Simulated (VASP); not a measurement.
VASP runs on CuI (zinc blende) share one base input (PBE GGA, plane waves, VASP's PBE PAW potentials (set 64)) and change the settings named in each case.

File KPOINTS:
```
Automatic mesh
0
Gamma
7 7 7
0 0 0
```

INCAR:
```
! general
SYSTEM =CuI
PREC   =Accurate
ENCUT  =400
LREAL  =F
LASPH  =T

! electronic loop
EDIFF  =1E-6
NELM   =100
ALGO   =Normal
LMAXMIX=4

! smearing
ISMEAR =0
SIGMA  =0.05

! functional
GGA    =PE

! ions
ISIF   =2

! output
LWAVE  =F
LCHARG =F
```

### POSCAR
```
CuI
1
    0.0000000000     3.0250000000     3.0250000000
    3.0250000000     0.0000000000     3.0250000000
    3.0250000000     3.0250000000     0.0000000000
Cu I
1 1
Direct
  0.0000000000   0.0000000000   0.0000000000
  0.2500000000   0.2500000000   0.2500000000
```

POTCAR, in this order: Cu I (PBE.64 set). Program: vasp_std.

| change | E(σ→0) (eV/atom) | pressure (GPa) |
|---|---|---|
| base run | -2.7802 | 0.41 |
| LDAU = .TRUE., LDAUJ = 0 0, LDAUL = 2 -1, LDAUTYPE = 2, LDAUU = 1.0 0 | -2.6322 | 0.57 |
| LDAU = .TRUE., LDAUJ = 0 0, LDAUL = 2 -1, LDAUTYPE = 2, LDAUU = 2.0 0 | -2.4909 | 0.75 |
| LDAU = .TRUE., LDAUJ = 0 0, LDAUL = 2 -1, LDAUTYPE = 2, LDAUU = 3.0 0 | -2.3565 | 0.74 |
| LDAU = .TRUE., LDAUJ = 0 0, LDAUL = 2 -1, LDAUTYPE = 2, LDAUU = 4.0 0 | -2.2288 | (withheld) |
| LDAU = .TRUE., LDAUJ = 0 0, LDAUL = 2 -1, LDAUTYPE = 2, LDAUU = 5.0 0 | -2.1078 | 0.96 |
| LDAU = .TRUE., LDAUJ = 0 0, LDAUL = 2 -1, LDAUTYPE = 2, LDAUU = 6.0 0 | -1.9936 | 1.03 |
| LDAU = .TRUE., LDAUJ = 0 0, LDAUL = 2 -1, LDAUTYPE = 2, LDAUU = 8.0 0 | -1.7849 | 1.12 |
| LDAU = .TRUE., LDAUJ = 0 0, LDAUL = 2 -1, LDAUTYPE = 2, LDAUU = 5.0 0, LMAXMIX = 2 | -2.1078 | 0.96 |

The pressure rises with U. The small dip from U = 2 to 3 eV is numerical scatter, while the energies change smoothly.

Task: One entry is withheld; supply it approximately.

Result: 
- LDAU = .TRUE., LDAUJ = 0 0, LDAUL = 2 -1, LDAUTYPE = 2, LDAUU = 4.0 0, pressure (GPa): 0.87

Energies of different potentials or functionals have different zeros. Unless said otherwise, spin-orbit coupling is left out, though it shifts the bands of the heavy elements here.

Left out are runs that ran out of time, are held back, or changed the cell or the kind of run, fixed moments of cells without a moment, rows past the twelfth, gaps on odd meshes, pressures of charged cells and columns that move by less than the noise.

The compound is CuI in the zinc blende structure. The cell was not relaxed at this level.
